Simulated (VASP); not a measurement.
Computed with PBE GGA, VASP's PBE PAW potentials (set 64) (plane waves; VASP).

The input files of a VASP run:

**KPOINTS**
```
Automatic mesh
0
Gamma
7 7 7
0 0 0
```

### INCAR
```
! general
SYSTEM =Cu3Au
PREC   =Accurate
ENCUT  =400
LREAL  =F
LASPH  =T

! electronic loop
EDIFF  =1E-6
NELM   =100
ALGO   =Normal
IMIX   =1
AMIX   =1.0
BMIX   =1.0
LMAXMIX=6

! smearing
ISMEAR =1
SIGMA  =0.1

! functional
GGA    =PE

! ions
ISIF   =2

! output
LWAVE  =F
LCHARG =F
```

**POSCAR**
```
Cu3Au
1.0
  3.8250000000   0.0000000000   0.0000000000
  0.0000000000   3.8250000000   0.0000000000
  0.0000000000   0.0000000000   3.8250000000
Cu Au
3 1
Cartesian
  0.0000000000   1.9125000000   1.9125000000
  1.9125000000   0.0000000000   1.9125000000
  1.9125000000   1.9125000000   0.0000000000
  0.0000000000   0.0000000000   0.0000000000
```

POTCAR, in this order: Cu Au (PBE.64 set). Program: vasp_std.

What VASP printed:

OUTCAR:
```
 ion  position               nearest neighbor table
   1  0.000  0.500  0.500-   2 2.70   3 2.70   4 2.70   3 2.70   4 2.70   2 2.70   4 2.70   4 2.70
                             2 2.70   3 2.70   3 2.70   2 2.70
   2  0.500  0.000  0.500-   1 2.70   3 2.70   4 2.70   3 2.70   4 2.70   1 2.70   3 2.70   3 2.70
                             1 2.70   4 2.70   4 2.70   1 2.70
   3  0.500  0.500  0.000-   1 2.70   2 2.70   4 2.70   1 2.70   2 2.70   2 2.70   4 2.70   2 2.70
                             1 2.70   4 2.70   1 2.70   4 2.70
   4  0.000  0.000  0.000-   1 2.70   2 2.70   3 2.70   1 2.70   2 2.70   1 2.70   3 2.70   1 2.70
                             2 2.70   3 2.70   2 2.70   3 2.70
  LATTYP: Found a simple cubic cell.
 ALAT       =     3.8250000000
 Subroutine PRICEL returns:
 Original cell was already a primitive cell.
 Subroutine GETGRP returns: Found 48 space group operations
The static configuration has the point symmetry O_h .
The dynamic configuration has the point symmetry O_h .
 Subroutine INISYM returns: Found 48 space group operations
 Subroutine IBZKPT returns following result:
 Found     20 irreducible k-points:

 Following reciprocal coordinates:
            Coordinates               Weight
  0.000000  0.000000  0.000000      1.000000
  0.142857  0.000000  0.000000      6.000000
  0.285714  0.000000  0.000000      6.000000
...
```

File OSZICAR:
```
...
DAV:  12    -0.312991335458E+04   -0.15203E+04   -0.57297E+04  1536   0.193E+03    0.804E+02
DAV:  13    -0.165169683046E+04    0.14782E+04   -0.28334E+04  1930   0.578E+02    0.851E+02
DAV:  14    -0.315453528596E+04   -0.15028E+04   -0.58041E+04  1576   0.191E+03    0.850E+02
DAV:  15    -0.162155754192E+04    0.15330E+04   -0.27980E+04  1928   0.574E+02    0.802E+02
DAV:  16    -0.311094019281E+04   -0.14894E+04   -0.57019E+04  1560   0.196E+03    0.803E+02
DAV:  17    -0.164990203359E+04    0.14610E+04   -0.28392E+04  1920   0.576E+02    0.825E+02
DAV:  18    -0.313594956143E+04   -0.14860E+04   -0.57528E+04  1584   0.194E+03    0.825E+02
DAV:  19    -0.166173606383E+04    0.14742E+04   -0.28641E+04  1960   0.577E+02    0.815E+02
DAV:  20    -0.313745707013E+04   -0.14757E+04   -0.57660E+04  1560   0.193E+03    0.815E+02
DAV:  21    -0.164148893176E+04    0.14960E+04   -0.28276E+04  1914   0.575E+02    0.804E+02
DAV:  22    -0.311528223345E+04   -0.14738E+04   -0.57175E+04  1544   0.196E+03    0.803E+02
DAV:  23    -0.164275115009E+04    0.14725E+04   -0.28198E+04  1920   0.576E+02    0.834E+02
DAV:  24    -0.313539941205E+04   -0.14926E+04   -0.57522E+04  1544   0.194E+03    0.833E+02
DAV:  25    -0.164506787357E+04    0.14903E+04   -0.28327E+04  1928   0.576E+02    0.826E+02
DAV:  26    -0.314187626138E+04   -0.14968E+04   -0.57698E+04  1576   0.195E+03    0.826E+02
DAV:  27    -0.163834842204E+04    0.15035E+04   -0.28256E+04  1944   0.576E+02    0.849E+02
DAV:  28    -0.313445953425E+04   -0.14961E+04   -0.57523E+04  1552   0.196E+03    0.850E+02
DAV:  29    -0.165274307022E+04    0.14817E+04   -0.28465E+04  1968   0.575E+02    0.823E+02
DAV:  30    -0.315869430649E+04   -0.15060E+04   -0.57971E+04  1552   0.189E+03    0.824E+02
DAV:  31    -0.164369206666E+04    0.15150E+04   -0.28379E+04  1944   0.576E+02    0.811E+02
DAV:  32    -0.312816423507E+04   -0.14845E+04   -0.57474E+04  1576   0.192E+03    0.811E+02
DAV:  33    -0.165165888120E+04    0.14765E+04   -0.28427E+04  1962   0.575E+02    0.830E+02
DAV:  34    -0.314713632963E+04   -0.14955E+04   -0.57775E+04  1552   0.191E+03    0.829E+02
DAV:  35    -0.164034656073E+04    0.15068E+04   -0.28242E+04  1952   0.577E+02    0.833E+02
DAV:  36    -0.314339453605E+04   -0.15030E+04   -0.57685E+04  1560   0.193E+03    0.833E+02
DAV:  37    -0.164836987890E+04    0.14950E+04   -0.28330E+04  1944   0.574E+02    0.835E+02
DAV:  38    -0.315109155305E+04   -0.15027E+04   -0.57822E+04  1568   0.191E+03    0.835E+02
DAV:  39    -0.163290022962E+04    0.15182E+04   -0.28166E+04  1928   0.574E+02    0.811E+02
DAV:  40    -0.312480680986E+04   -0.14919E+04   -0.57387E+04  1560   0.195E+03    0.811E+02
DAV:  41    -0.165076834489E+04    0.14740E+04   -0.28439E+04  1952   0.576E+02    0.816E+02
DAV:  42    -0.314620644382E+04   -0.14954E+04   -0.57771E+04  1536   0.191E+03    0.816E+02
DAV:  43    -0.164110717471E+04    0.15051E+04   -0.28272E+04  1960   0.575E+02    0.816E+02
DAV:  44    -0.314766496708E+04   -0.15066E+04   -0.57795E+04  1544   0.192E+03    0.816E+02
DAV:  45    -0.164244649687E+04    0.15052E+04   -0.28266E+04  1968   0.572E+02    0.835E+02
DAV:  46    -0.315009262764E+04   -0.15076E+04   -0.57840E+04  1568   0.190E+03    0.834E+02
DAV:  47    -0.163278438274E+04    0.15173E+04   -0.28149E+04  1920   0.572E+02    0.829E+02
DAV:  48    -0.313138380803E+04   -0.14986E+04   -0.57435E+04  1576   0.193E+03    0.830E+02
DAV:  49    -0.166324763141E+04    0.14681E+04   -0.28685E+04  1952   0.575E+02    0.824E+02
DAV:  50    -0.314115692494E+04   -0.14779E+04   -0.57656E+04  1552   0.192E+03    0.824E+02
DAV:  51    -0.164186218482E+04    0.14993E+04   -0.28208E+04  1936   0.574E+02    0.829E+02
DAV:  52    -0.314922773543E+04   -0.15074E+04   -0.57899E+04  1584   0.194E+03    0.828E+02
DAV:  53    -0.163602258461E+04    0.15132E+04   -0.28277E+04  1936   0.576E+02    0.815E+02
DAV:  54    -0.311811656085E+04   -0.14821E+04   -0.57208E+04  1576   0.195E+03    0.816E+02
DAV:  55    -0.165127473135E+04    0.14668E+04   -0.28445E+04  1928   0.577E+02    0.807E+02
DAV:  56    -0.311992152076E+04   -0.14686E+04   -0.57317E+04  1520   0.196E+03    0.807E+02
DAV:  57    -0.164243461248E+04    0.14775E+04   -0.28288E+04  1936   0.578E+02    0.828E+02
DAV:  58    -0.313649107440E+04   -0.14941E+04   -0.57553E+04  1576   0.195E+03    0.828E+02
DAV:  59    -0.165600166543E+04    0.14805E+04   -0.28567E+04  1944   0.579E+02    0.828E+02
DAV:  60    -0.314159206394E+04   -0.14856E+04   -0.57676E+04  1552   0.193E+03    0.828E+02
DAV:  61    -0.164557734061E+04    0.14960E+04   -0.28308E+04  1920   0.572E+02    0.826E+02
DAV:  62    -0.314871332235E+04   -0.15031E+04   -0.57783E+04  1584   0.193E+03    0.828E+02
DAV:  63    -0.164910174119E+04    0.14996E+04   -0.28434E+04  1944   0.575E+02    0.829E+02
DAV:  64    -0.312318256821E+04   -0.14741E+04   -0.57391E+04  1584   0.197E+03    0.829E+02
DAV:  65    -0.164282364774E+04    0.14804E+04   -0.28289E+04  1920   0.575E+02    0.834E+02
DAV:  66    -0.312185831696E+04   -0.14790E+04   -0.57350E+04  1568   0.195E+03    0.832E+02
DAV:  67    -0.164098272364E+04    0.14809E+04   -0.28280E+04  1960   0.574E+02    0.835E+02
DAV:  68    -0.314037871407E+04   -0.14994E+04   -0.57573E+04  1540   0.191E+03    0.837E+02
DAV:  69    -0.164964968047E+04    0.14907E+04   -0.28309E+04  1968   0.577E+02    0.852E+02
DAV:  70    -0.314375689877E+04   -0.14941E+04   -0.57622E+04  1544   0.191E+03    0.851E+02
DAV:  71    -0.164708804848E+04    0.14967E+04   -0.28288E+04  1952   0.575E+02    0.836E+02
DAV:  72    -0.316662519121E+04   -0.15195E+04   -0.58155E+04  1578   0.192E+03    0.836E+02
DAV:  73    -0.164440574602E+04    0.15222E+04   -0.28380E+04  1952   0.573E+02    0.819E+02
DAV:  74    -0.313141019923E+04   -0.14870E+04   -0.57516E+04  1560   0.193E+03    0.818E+02
DAV:  75    -0.164028305686E+04    0.14911E+04   -0.28221E+04  1952   0.575E+02    0.833E+02
DAV:  76    -0.316041070735E+04   -0.15201E+04   -0.58090E+04  1552   0.190E+03    0.834E+02
DAV:  77    -0.163501599549E+04    0.15254E+04   -0.28179E+04  1936   0.568E+02    0.815E+02
DAV:  78    -0.311758211197E+04   -0.14826E+04   -0.57255E+04  1544   0.193E+03    0.814E+02
DAV:  79    -0.163512242776E+04    0.14825E+04   -0.28118E+04  1936   0.576E+02    0.839E+02
DAV:  80    -0.313775269407E+04   -0.15026E+04   -0.57636E+04  1544   0.194E+03    0.838E+02
DAV:  81    -0.163954043774E+04    0.14982E+04   -0.28262E+04  1968   0.578E+02    0.836E+02
DAV:  82    -0.315573324655E+04   -0.15162E+04   -0.57962E+04  1536   0.190E+03    0.838E+02
DAV:  83    -0.164038377199E+04    0.15153E+04   -0.28241E+04  1938   0.577E+02    0.837E+02
DAV:  84    -0.314062878598E+04   -0.15002E+04   -0.57713E+04  1552   0.193E+03    0.836E+02
DAV:  85    -0.163120256961E+04    0.15094E+04   -0.28100E+04  1928   0.574E+02    0.821E+02
DAV:  86    -0.314530638580E+04   -0.15141E+04   -0.57826E+04  1536   0.194E+03    0.822E+02
DAV:  87    -0.161825747034E+04    0.15270E+04   -0.27905E+04  1928   0.575E+02    0.817E+02
DAV:  88    -0.312098362227E+04   -0.15027E+04   -0.57236E+04  1544   0.196E+03    0.817E+02
DAV:  89    -0.164239394510E+04    0.14786E+04   -0.28298E+04  1928   0.578E+02    0.814E+02
DAV:  90    -0.314105741774E+04   -0.14987E+04   -0.57700E+04  1568   0.196E+03    0.814E+02
DAV:  91    -0.163102647550E+04    0.15100E+04   -0.28073E+04  1928   0.575E+02    0.839E+02
DAV:  92    -0.313855696099E+04   -0.15075E+04   -0.57591E+04  1568   0.195E+03    0.840E+02
DAV:  93    -0.165497521389E+04    0.14836E+04   -0.28506E+04  1952   0.576E+02    0.831E+02
DAV:  94    -0.315462675870E+04   -0.14997E+04   -0.57965E+04  1576   0.191E+03    0.830E+02
DAV:  95    -0.163535548267E+04    0.15193E+04   -0.28172E+04  1936   0.569E+02    0.837E+02
DAV:  96    -0.313034669115E+04   -0.14950E+04   -0.57532E+04  1576   0.195E+03    0.837E+02
DAV:  97    -0.164079816190E+04    0.14895E+04   -0.28331E+04  1952   0.578E+02    0.830E+02
DAV:  98    -0.314532860362E+04   -0.15045E+04   -0.57809E+04  1568   0.190E+03    0.830E+02
DAV:  99    -0.163720878526E+04    0.15081E+04   -0.28249E+04  1936   0.575E+02    0.838E+02
DAV: 100    -0.314281744382E+04   -0.15056E+04   -0.57753E+04  1568   0.192E+03
   1 F= -.31428174E+04 E0= -.31428163E+04  d E =-.333986E-02
```

### OUTCAR
```
------------------------ aborting loop EDIFF was not reached (unconverged)  ----------------------------
  FORCE on cell =-STRESS in cart. coord.  units (eV):
  Direction    XX          YY          ZZ          XY          YZ          ZX
  --------------------------------------------------------------------------------------
  Total     3507.0039003   3507.0039003   3507.0039003     -0.0000000     -0.0000000      0.0000000
  in kB   100404.3462681 100404.3462681 100404.3462681     -0.0000000     -0.0000000      0.0000000
  external PRESSURE =  100404.3462681 kB  Pullay stress =       0.0000000 kB
  volume of cell :       55.96
      direct lattice vectors                 reciprocal lattice vectors
     3.825000000  0.000000000  0.000000000     0.261437908  0.000000000  0.000000000
     0.000000000  3.825000000  0.000000000     0.000000000  0.261437908  0.000000000
     0.000000000  0.000000000  3.825000000     0.000000000  0.000000000  0.261437908
  FREE ENERGIE OF THE ION-ELECTRON SYSTEM (eV)
  ---------------------------------------------------
  free  energy   TOTEN  =     -3142.8174438240 eV

  energy  without entropy=    -3142.8141039689  energy(sigma->0) =    -3142.81633054
```
(Selected blocks of OUTCAR.)

**stdout**
```
...
DAV:  81    -0.163954043774E+04    0.14982E+04   -0.28262E+04  1968   0.578E+02    0.836E+02
DAV:  82    -0.315573324655E+04   -0.15162E+04   -0.57962E+04  1536   0.190E+03    0.838E+02
DAV:  83    -0.164038377199E+04    0.15153E+04   -0.28241E+04  1938   0.577E+02    0.837E+02
DAV:  84    -0.314062878598E+04   -0.15002E+04   -0.57713E+04  1552   0.193E+03    0.836E+02
DAV:  85    -0.163120256961E+04    0.15094E+04   -0.28100E+04  1928   0.574E+02    0.821E+02
DAV:  86    -0.314530638580E+04   -0.15141E+04   -0.57826E+04  1536   0.194E+03    0.822E+02
DAV:  87    -0.161825747034E+04    0.15270E+04   -0.27905E+04  1928   0.575E+02    0.817E+02
DAV:  88    -0.312098362227E+04   -0.15027E+04   -0.57236E+04  1544   0.196E+03    0.817E+02
DAV:  89    -0.164239394510E+04    0.14786E+04   -0.28298E+04  1928   0.578E+02    0.814E+02
DAV:  90    -0.314105741774E+04   -0.14987E+04   -0.57700E+04  1568   0.196E+03    0.814E+02
DAV:  91    -0.163102647550E+04    0.15100E+04   -0.28073E+04  1928   0.575E+02    0.839E+02
DAV:  92    -0.313855696099E+04   -0.15075E+04   -0.57591E+04  1568   0.195E+03    0.840E+02
DAV:  93    -0.165497521389E+04    0.14836E+04   -0.28506E+04  1952   0.576E+02    0.831E+02
DAV:  94    -0.315462675870E+04   -0.14997E+04   -0.57965E+04  1576   0.191E+03    0.830E+02
DAV:  95    -0.163535548267E+04    0.15193E+04   -0.28172E+04  1936   0.569E+02    0.837E+02
DAV:  96    -0.313034669115E+04   -0.14950E+04   -0.57532E+04  1576   0.195E+03    0.837E+02
DAV:  97    -0.164079816190E+04    0.14895E+04   -0.28331E+04  1952   0.578E+02    0.830E+02
DAV:  98    -0.314532860362E+04   -0.15045E+04   -0.57809E+04  1568   0.190E+03    0.830E+02
DAV:  99    -0.163720878526E+04    0.15081E+04   -0.28249E+04  1936   0.575E+02    0.838E+02
DAV: 100    -0.314281744382E+04   -0.15056E+04   -0.57753E+04  1568   0.192E+03

 -----------------------------------------------------------------------------
|                                                                             |
|           W    W    AA    RRRRR   N    N  II  N    N   GGGG   !!!           |
|           W    W   A  A   R    R  NN   N  II  NN   N  G    G  !!!           |
|           W    W  A    A  R    R  N N  N  II  N N  N  G       !!!           |
|           W WW W  AAAAAA  RRRRR   N  N N  II  N  N N  G  GGG   !            |
|           WW  WW  A    A  R   R   N   NN  II  N   NN  G    G                |
|           W    W  A    A  R    R  N    N  II  N    N   GGGG   !!!           |
|                                                                             |
|     The electronic self-consistency was not achieved in the given           |
|     number of steps (NELM). The forces and other quantities evaluated       |
|     might not be reliable so examine the results carefully. If you find     |
|     spurious results, we suggest increasing NELM, if you were close to      |
|     convergence or switching to a different ALGO or adjusting the           |
|     density mixing parameters otherwise.                                    |
|                                                                             |
 -----------------------------------------------------------------------------

   1 F= -.31428174E+04 E0= -.31428163E+04  d E =-.333986E-02
```

The run did not converge; its last values are not results.

The compound is Cu3Au in the L1_2 structure. The cell was not relaxed at this level. The run is one of a series of settings (AMIX = 1.0, BMIX = 1.0, IMIX = 1 against the base run), some of them coarse on purpose.
